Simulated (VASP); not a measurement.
Method: PBE GGA, VASP's PBE PAW potentials (set 64) (plane waves; VASP 6.6.1).

Input for VASP

File POSCAR:
```
VO2
4.5865370
  0.9999999396   0.0000000000   0.0000000000
  0.0000000000   0.9999999396   0.0000000000
  0.0000000000   0.0000000000   0.6201543486
V O
2 4
Cartesian
  0.0000000000   0.0000000000   0.0000000000
  0.4999999698   0.4999999698   0.3100771743
  0.3000196996   0.3000196996   0.0000000000
  0.8000196694   0.1999802702   0.3100771743
  0.1999802702   0.8000196694   0.3100771743
  0.6999802400   0.6999802400   0.0000000000
```

File KPOINTS:
```
Automatic mesh
0
Gamma
5 5 7
0 0 0
```

INCAR:
```
SYSTEM = VO2
PREC = Accurate; ENCUT = 500; LREAL = .FALSE.
LASPH = .TRUE.
EDIFF = 1E-6; NELM = 100; ALGO = Normal
LMAXMIX = 4
ISMEAR = 0; SIGMA = 0.05
GGA = PE
MAGMOM = 2*1.1 4*-0.1
ISPIN = 2
LWAVE = .FALSE.; LCHARG = .TRUE.; LORBIT = 10
```

POTCAR, in this order: V_sv O (PBE.64 set). Program: vasp_std.

The resulting files:

File OUTCAR:
```
 ion  position               nearest neighbor table
   1  0.000  0.000  0.000-   4 1.92   5 1.92   4 1.92   5 1.92   3 1.95   6 1.95
   2  0.500  0.500  0.500-   3 1.92   6 1.92   3 1.92   6 1.92   5 1.95   4 1.95
   3  0.300  0.300  0.000-   2 1.92   2 1.92   1 1.95
   4  0.800  0.200  0.500-   1 1.92   1 1.92   2 1.95
   5  0.200  0.800  0.500-   1 1.92   1 1.92   2 1.95
   6  0.700  0.700  0.000-   2 1.92   2 1.92   1 1.95
  LATTYP: Found a simple tetragonal cell.
 ALAT       =     4.5865367230
 C/A-ratio  =     0.6201543861
 Subroutine PRICEL returns:
 Original cell was already a primitive cell.
 Subroutine GETGRP returns: Found 16 space group operations
The static configuration has the point symmetry D_2h.
 The point group associated with its full space group is D_4h.
The dynamic configuration has the point symmetry D_2h.
The overall configuration has the point symmetry D_2h.
 Subroutine INISYM returns: Found 16 space group operations
 Subroutine IBZKPT returns following result:
 Found     24 irreducible k-points:

 Following reciprocal coordinates:
            Coordinates               Weight
  0.000000  0.000000  0.000000      1.000000
  0.200000  0.000000  0.000000      4.000000
  0.400000  0.000000  0.000000      4.000000
  0.200000  0.200000  0.000000      4.000000
  0.400000  0.200000  0.000000      8.000000
  0.400000  0.400000  0.000000      4.000000
  0.000000  0.000000  0.142857      2.000000
  0.200000  0.000000  0.142857      8.000000
  0.400000  0.000000  0.142857      8.000000
  0.200000  0.200000  0.142857      8.000000
  0.400000  0.200000  0.142857     16.000000
  0.400000  0.400000  0.142857      8.000000
  0.000000  0.000000  0.285714      2.000000
  0.200000  0.000000  0.285714      8.000000
  0.400000  0.000000  0.285714      8.000000
  0.200000  0.200000  0.285714      8.000000
  0.400000  0.200000  0.285714     16.000000
  0.400000  0.400000  0.285714      8.000000
  0.000000  0.000000  0.428571      2.000000
  0.200000  0.000000  0.428571      8.000000
  0.400000  0.000000  0.428571      8.000000
  0.200000  0.200000  0.428571      8.000000
  0.400000  0.200000  0.428571     16.000000
  0.400000  0.400000  0.428571      8.000000
   k-points           NKPTS =     24   k-points in BZ     NKDIM =     24   number of bands    NBANDS=     31
   number of dos      NEDOS =    301   number of ions     NIONS =      6
   total plane-waves  NPLWV =  31104
   dimension x,y,z NGX =    36 NGY =   36 NGZ =   24
   dimension x,y,z NGXF=    72 NGYF=   72 NGZF=   48
   ions per type =               2   4
   PREC   = accura    normal or accurate (medium, high low for compatibility)
   ISTART =      0    job   : 0-new  1-cont  2-samecut
   ICHARG =      2    charge: 1-file 2-atom 10-const
   ISPIN  =      2    spin polarized calculation?
   LNONCOLLINEAR =      F non collinear calculations
   LSORBIT =      F    spin-orbit coupling
   INIWAV =      1    electr: 0-lowe 1-rand  2-diag
   ENCUT  =  500.0 eV  36.75 Ry    6.06 a.u.   8.36  8.36  5.19*2*pi/ulx,y,z
   NELM   =    100;   NELMIN=  2; NELMDL= -5     # of ELM steps
   EDIFF  = 0.1E-05   stopping-criterion for ELM
   LREAL  =      F    real-space projection
   NLSPLINE    = F    spline interpolate recip. space projectors
   LMAXMIX     =    4 max onsite mixed and CHGCAR
   VOSKOWN=      0    Vosko Wilk Nusair interpolation
   EDIFFG = 0.1E-04   stopping-criterion for IOM
   NSW    =      0    number of steps for IOM
   NBLOCK =      1;   KBLOCK =      1    inner block; outer block
   IBRION =     -1    ionic relax: 0-MD 1-quasi-New 2-CG
   NFREE  =      0    steps in history (QN), initial steepest desc. (CG)
   ISIF   =      2    stress and relaxation
   ISYM   =      2    0-nonsym 1-usesym 2-fastsym
   TEIN   =    0.0    initial temperature
...
```

### OSZICAR
```
       N       E                     dE             d eps       ncg     rms          rms(c)
DAV:   1     0.638117507145E+03    0.63812E+03   -0.27300E+04  3000   0.170E+03
DAV:   2    -0.204951691355E+01   -0.64017E+03   -0.61578E+03  3314   0.527E+02
DAV:   3    -0.674575305052E+02   -0.65408E+02   -0.64492E+02  3769   0.163E+02
DAV:   4    -0.688275533079E+02   -0.13700E+01   -0.13530E+01  3410   0.241E+01
DAV:   5    -0.688455076673E+02   -0.17954E-01   -0.17943E-01  3471   0.300E+00    0.472E+01
DAV:   6    -0.563152094342E+02    0.12530E+02   -0.13399E+02  3249   0.895E+01    0.255E+01
DAV:   7    -0.544028837709E+02    0.19123E+01   -0.75984E+01  3718   0.741E+01    0.213E+01
DAV:   8    -0.520000794480E+02    0.24028E+01   -0.72655E+00  3334   0.240E+01    0.448E+00
DAV:   9    -0.519653362648E+02    0.34743E-01   -0.94621E-01  3841   0.668E+00    0.153E+00
DAV:  10    -0.519579278698E+02    0.74084E-02   -0.77364E-02  3523   0.254E+00    0.838E-01
DAV:  11    -0.519579610276E+02   -0.33158E-04   -0.81450E-03  3551   0.658E-01    0.273E-01
DAV:  12    -0.519585766345E+02   -0.61561E-03   -0.32638E-03  3681   0.344E-01    0.134E-01
DAV:  13    -0.519585474137E+02    0.29221E-04   -0.39573E-04  3738   0.193E-01    0.534E-02
DAV:  14    -0.519585623420E+02   -0.14928E-04   -0.73317E-05  3532   0.600E-02    0.272E-02
DAV:  15    -0.519585644473E+02   -0.21053E-05   -0.10987E-05  2984   0.234E-02    0.908E-03
DAV:  16    -0.519585641955E+02    0.25186E-06   -0.77535E-07  1775   0.915E-03
   1 F= -.51958564E+02 E0= -.51956058E+02  d E =-.501191E-02  mag=     2.0001
```

File OUTCAR:
```
------------------------ aborting loop because EDIFF is reached ----------------------------------------
  FORCE on cell =-STRESS in cart. coord.  units (eV):
  Direction    XX          YY          ZZ          XY          YZ          ZX
  --------------------------------------------------------------------------------------
  Total        0.0033012      0.0033012     -0.1497951      0.0000000      0.0000000      0.0000000
  in kB        0.0883950      0.0883950     -4.0110100      0.0000000      0.0000000      0.0000000
  external PRESSURE =      -1.2780733 kB  Pullay stress =       0.0000000 kB
  volume of cell :       59.83
      direct lattice vectors                 reciprocal lattice vectors
     4.586536723  0.000000000  0.000000000     0.218029433  0.000000000  0.000000000
     0.000000000  4.586536723  0.000000000     0.000000000  0.218029433  0.000000000
     0.000000000  0.000000000  2.844360866     0.000000000  0.000000000  0.351572830
  FREE ENERGIE OF THE ION-ELECTRON SYSTEM (eV)
  ---------------------------------------------------
  free  energy   TOTEN  =       -51.9585641955 eV

  energy  without entropy=      -51.9535522861  energy(sigma->0) =      -51.95605824

 total charge

# of ion       s       p       d       tot
------------------------------------------
    1        2.280   6.331   2.897  11.508
    2        2.280   6.331   2.897  11.508
    3        1.574   3.472   0.000   5.046
    4        1.574   3.472   0.000   5.046
    5        1.574   3.472   0.000   5.046
    6        1.574   3.472   0.000   5.046
--------------------------------------------------
tot         10.855  26.548   5.794  43.198

 magnetization (x)

# of ion       s       p       d       tot
------------------------------------------
    1        0.013   0.012   1.025   1.050
    2        0.013   0.012   1.025   1.050
    3       -0.002  -0.051   0.000  -0.053
    4       -0.002  -0.051   0.000  -0.053
    5       -0.002  -0.051   0.000  -0.053
    6       -0.002  -0.051   0.000  -0.053
--------------------------------------------------
tot          0.018  -0.181   2.049   1.886
```
(Selected blocks of OUTCAR.)

The structure was generated: VO2 was put into the rutile type (P4_2/mnm), which need not be its known phase. It was relaxed first. The k-mesh is coarse (spacing up to 0.32 per Å, 2π included), so the numbers may not be converged in it.
